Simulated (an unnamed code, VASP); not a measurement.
# Cross-check of WSe2 (2H-WSe2 monolayer) between VASP and the unnamed code, part 2 of 2

Aim: how closely do two programs agree when they are given the same cell, functional and k mesh? Of the first pair: The structure shown is the start of the unnamed-code relaxation below; VASP solves that cell, so the two are compared at the walk's first step.

VASP 6.6.1 and the unnamed code.

So far: Set-up; the unnamed code: relaxation, PBE with D3(BJ); VASP: single point, PBE with D3(BJ), start cell, pair 1.

**3. VASP: single point, PBE with D3(BJ), start cell, pair 1 (continued)**

Level of this step: PBE with D3(BJ), no spin polarisation; plane waves and PAW (Se, W) (VASP).

Numbers of over 12 decimals in the logs are rounded to 6 here.

From OUTCAR (step 3):

```text
ion  position               nearest neighbor table
   1  0.333  0.667  0.451-   3 2.68   3 2.68   3 2.68
   2  0.333  0.667  0.549-   3 2.68   3 2.68   3 2.68
   3  0.000  0.000  0.500-   1 2.68   2 2.68   1 2.68   2 2.68   1 2.68   2 2.68

  LATTYP: Found a hexagonal cell.
 ALAT       =     3.3200000000
 C/A-ratio  =    11.5784180723

 Subroutine GETGRP returns: Found 12 space group operations
 (whereof 12 operations were pure point group operations)

The static configuration has the point symmetry D_3h.

 Found     19 irreducible k-points:

   k-points           NKPTS =     19   k-points in BZ     NKDIM =     19   number of bands    NBANDS=     15

   dimension x,y,z NGX =    28 NGY =   28 NGZ =  288
   dimension x,y,z NGXF=    56 NGYF=   56 NGZF=  576

   ENCUT  =  520.0 eV  38.22 Ry    6.18 a.u.   6.17  6.17 71.47*2*pi/ulx,y,z

   NELECT =      18.0000    total number of electrons

 k-points in reciprocal lattice and weights: Automatic mesh
   0.00000000  0.00000000  0.00000000       0.007
   0.08333333  0.00000000  0.00000000       0.042
   0.16666667  0.00000000  0.00000000       0.042
   0.25000000  0.00000000  0.00000000       0.042
   0.33333333  0.00000000  0.00000000       0.042
   0.41666667  0.00000000  0.00000000       0.042
   0.50000000  0.00000000  0.00000000       0.021
   0.08333333  0.08333333  0.00000000       0.042
   0.16666667  0.08333333  0.00000000       0.083
[...]
0.33333333  0.25000000  0.00000000       0.083
   0.33333333  0.33333333  0.00000000       0.014

 dipolmoment           0.000000      0.000000      0.000000 electrons x Angstroem

 average (electrostatic) potential at core
       1 -61.5333       2 -61.5333       3 -49.3855

 E-fermi :  -2.7495

 k-point     1 :       0.0000    0.0000    0.0000
  band No.  band energies     occupation
    ...
      5      -4.8016      2.00000
      6      -4.8016      2.00000
      7      -4.1302      2.00000
      8      -3.8654      2.00000
      9      -3.8654      2.00000
     10      -0.6935      0.00000
     11      -0.6935      0.00000
     12      -0.5665      0.00000
     13      -0.5665      0.00000
     14       0.5770      0.00000
    ...

 k-point     2 :       0.0833    0.0000    0.0000
  band No.  band energies     occupation
    ...
      5      -5.1134      2.00000
      6      -4.7084      2.00000
      7      -4.1105      2.00000
      8      -4.0305      2.00000
      9      -4.0204      2.00000
     10      -1.1656      0.00000
     11      -0.8337      0.00000
     12      -0.8027      0.00000
     13      -0.4464      0.00000
     14       0.9176      0.00000
    ...

 k-point     3 :       0.1667    0.0000    0.0000
  band No.  band energies     occupation
    ...
      5      -5.8981      2.00000
      6      -4.5431      2.00000
      7      -4.4575      2.00000
      8      -4.4171      2.00000
      9      -4.1261      2.00000
     10      -1.7878      0.00000
     11      -1.0839      0.00000
     12      -1.0421      0.00000
     13      -0.1961      0.00000
     14       1.3821      0.00000
    ...

 Edisp (eV)   -0.94943

  Total      -4.14042    -4.14041   -10.05929     0.00000     0.00000    -0.00000
  in kB     -18.07842   -18.07841   -43.92218     0.00000     0.00000    -0.00000
  external pressure =      -26.69 kB  Pullay stress =        0.00 kB

  energy-cutoff  :      520.00
  volume of cell :      366.94
      direct lattice vectors                 reciprocal lattice vectors
     3.320000000  0.000000000  0.000000000     0.301204819  0.173900704  0.000000000
    -1.660000000  2.875204000  0.000000000     0.000000000  0.347801408  0.000000000
     0.000000000  0.000000000 38.440348000     0.000000000  0.000000000  0.026014333

 POSITION                                       TOTAL-FORCE (eV/Angst)
 -----------------------------------------------------------------------------------
     -0.00000      1.91680     17.35000         0.000000     -0.000000      2.686477
     -0.00000      1.91680     21.09035         0.000000     -0.000000     -2.686477
      0.00000      0.00000     19.22017        -0.000000      0.000000      0.000000
 -----------------------------------------------------------------------------------
    total drift:                                0.000000      0.000000     -0.000000

  FREE ENERGIE OF THE ION-ELECTRON SYSTEM (eV)
  ---------------------------------------------------
  free  energy   TOTEN  =       -22.0753703741 eV

  energy  without entropy=      -22.0753689500  energy(sigma->0) =      -22.07536966

 vacuum level on the upper side and lower side of the slab         1.652         1.652

 total charge
# of ion       s       p       d       tot
------------------------------------------
    1        1.480   2.259   0.047   3.786
    2        1.480   2.259   0.047   3.786
    3        0.479   0.495   3.903   4.878
--------------------------------------------------
tot          3.438   5.014   3.997  12.450

[... 3 further parts left out ...]
```

This run has no spin polarisation, so a moment on W, if there is one, isn't seen. The data set W keeps the semicore shell frozen, which is cheaper and a little less accurate.

**4. Side by side**

Known differences besides the potentials themselves: the unnamed code cuts the interaction across the vacuum, VASP repeats the sheet with a dipole correction (LDIPOL); the data sets hold 46 valence electrons in the unnamed code (on its default PAW (the set named soft_2) files) and 18 in VASP; the cutoff is 420 eV in the unnamed code and 520 eV in VASP. Total energies have different zeros and are not compared.

Forces (eV/Å; atoms numbered as in POSCAR):

```csv
atom,"unnamed code x, y, z","VASP x, y, z"
Se1,"0.000, 0.000, 2.618","0.000, 0.000, 2.686"
Se2,"0.000, 0.000, -2.618","0.000, 0.000, -2.686"
W3,"0.000, 0.000, 0.000","0.000, 0.000, 0.000"
```

The forces differ by 32 meV/Å r.m.s., which is 2.5 % of the r.m.s. force of 1.266 eV/Å (both taken over all components). Where the cell holds vacuum, a pressure given here is an average over it and none of the material.

**5. The unnamed code: relaxation, PBE with D3(BJ)**

This run makes the geometry at which the two programs are then compared.

The structure compared here is the end of the unnamed-code relaxation.

This is the run of step 2 again, met here at its other cell.

**6. VASP: single point, PBE with D3(BJ), relaxed cell, pair 2**

The same cell, functional, mesh and smearing now go to VASP, with its own data sets.

INCAR reads:

```
SYSTEM = WSe2
PREC = Accurate
ENCUT = 520
EDIFF = 1E-06
NELM = 120
ISMEAR = -1
SIGMA = 0.05
LREAL = .FALSE.
ALGO = Normal
GGA = PE
IVDW = 12
NBANDS = 15
LASPH = .TRUE.
LORBIT = 11
LWAVE = .FALSE.
LCHARG = .FALSE.
ISIF = 2
LDIPOL = .TRUE.
IDIPOL = 3
DIPOL = 0.5 0.5 0.5
LVHAR = .TRUE.
GGA_COMPAT = .FALSE.
EFERMI = MIDGAP
NELMDL = -8
```

POSCAR reads:

```
WSe2
1.0
    3.2846023922      0.0000000000      0.0000000000
   -1.6423011961      2.8445491130      0.0000000000
    0.0000000000      0.0000000000     38.4403479359
Se W
2 1
Direct
    0.3333333333      0.6666666667      0.4561694307
    0.3333333333      0.6666666667      0.5438305693
    0.0000000000      0.0000000000      0.5000000000
```

KPOINTS reads:

```
Automatic mesh
0
Gamma
12 12 1
0 0 0
```

Potentials, in the order of the species: Se and W (PBE family, release 64).

Run with:

```console
$ mpirun -np 1 vasp_std
```

What it wrote:

```text
[... set-up lines as in an earlier step ...]
 entering main loop
       N       E                     dE             d eps       ncg     rms          rms(c)
DAV:   1     0.144674398574E+03    0.14467E+03   -0.53251E+03   570   0.815E+02
DAV:   2    -0.281951011617E+01   -0.14749E+03   -0.13394E+03  1009   0.140E+02
DAV:   3    -0.222729259770E+02   -0.19453E+02   -0.19306E+02   808   0.699E+01
DAV:   4    -0.227035615271E+02   -0.43064E+00   -0.42823E+00   747   0.134E+01
[...]
DAV:  24    -0.216688673541E+02   -0.18258E-05   -0.41743E-08   593   0.103E-03    0.749E-04
DAV:  25    -0.216688684903E+02   -0.11362E-05   -0.15421E-08   530   0.439E-04    0.138E-04
DAV:  26    -0.216688691376E+02   -0.64726E-06   -0.98706E-09   544   0.299E-04
   1 F= -.22680936E+02 E0= -.22680936E+02  d E =-.759948E-08
```

From OUTCAR (step 6):

```text
 Edisp (eV)   -1.01207

  Total      -0.14336    -0.14336    -0.15398     0.00000    -0.00000     0.00000
  in kB      -0.63951    -0.63951    -0.68690     0.00000    -0.00000     0.00000
  external pressure =       -0.66 kB  Pullay stress =        0.00 kB

 POSITION                                       TOTAL-FORCE (eV/Angst)
 -----------------------------------------------------------------------------------
     -0.00000      1.89637     17.53531        -0.000000      0.000000      0.042227
     -0.00000      1.89637     20.90504        -0.000000      0.000000     -0.042227
      0.00000      0.00000     19.22017         0.000000      0.000000     -0.000000
 -----------------------------------------------------------------------------------
    total drift:                                0.000000     -0.000000     -0.000000

  FREE ENERGIE OF THE ION-ELECTRON SYSTEM (eV)
  ---------------------------------------------------
  free  energy   TOTEN  =       -22.6809357255 eV

  energy  without entropy=      -22.6809357179  energy(sigma->0) =      -22.68093572

[... 1 part as in an earlier step ...]

[... 2 further parts left out ...]
[key lines of the parts left out:]
E-fermi :  -2.5701
```

**7. Comparison**

What differs besides the data sets and the points named for the pairs above, as far as they apply: the data sets hold 46 valence electrons in the unnamed code (on its default PAW (the set named soft_2) files) and 18 in VASP. Total energies have different zeros and are not compared.

Compared:

```csv
quantity,unnamed code,VASP,difference
gap on the k mesh (eV),1.652,1.648,+0.004
```

The largest component of a force difference here is 45 meV/Å. A gap on the mesh is an upper bound, since the band edges may lie between its points; neither run holds spin-orbit coupling, which can move the band edges of a compound of W. Where the cell holds vacuum, a pressure given here is an average over it and none of the material.

**8. What the set-up changes**

Further runs change the set-up of one program: the unnamed code's method, potentials or start, or VASP's data sets, cutoff or form of LDA. The table gives the unnamed code less VASP for each quantity, since a change that brings one quantity closer may part another.

```csv
run,r.m.s. force difference (meV/Å),gap on the k mesh (eV)
as above,21,0.0043
VASP with the data sets Se_sv_GW and W and a cutoff of 620 eV,38,0.0058
```

**9. Results**

| Quantity | Value |
| --- | --- |
| r.m.s. force difference (single point, PBE with D3(BJ), start cell, pair 1) | 2.5 % of the r.m.s. force |
| r.m.s. force difference (single point, PBE with D3(BJ), relaxed cell, pair 2) | 21 meV/Å |

What this shows: The r.m.s. force difference is 21 meV/Å (single point, PBE with D3(BJ), relaxed cell, pair 2), beyond the 12 meV/Å picked in this series as the mark of a large difference. The data sets hold unlike numbers of valence electrons (46 in the unnamed code and 18 in VASP), so part of the differences may come from the potentials. Single point, PBE with D3(BJ), relaxed cell, pair 2, VASP with the data sets Se_sv_GW and W and a cutoff of 620 eV: r.m.s. force difference goes from 21 to 38 meV/Å; the difference in gap on the k mesh goes from 0.0043 to 0.0058 eV. Such differences can come from data sets, numerical settings and the points named under the comparisons, not from the functional's error against experiment.

[Lines on the potential files, build, host, timing and source positions are cut from VASP's logs without a mark.]

[Logs are printed without paths, hosts, clocks, repeated set-up lines and the standing remarks that a program may print on its own settings, such as how far it seeks lower states.]

[Hosts, paths, dates, database ids (printed as entryN), source tags and the programs' standing remarks are cut or masked in the printed files.]

[VASP runs that did not converge can be left out without a line of their own.]
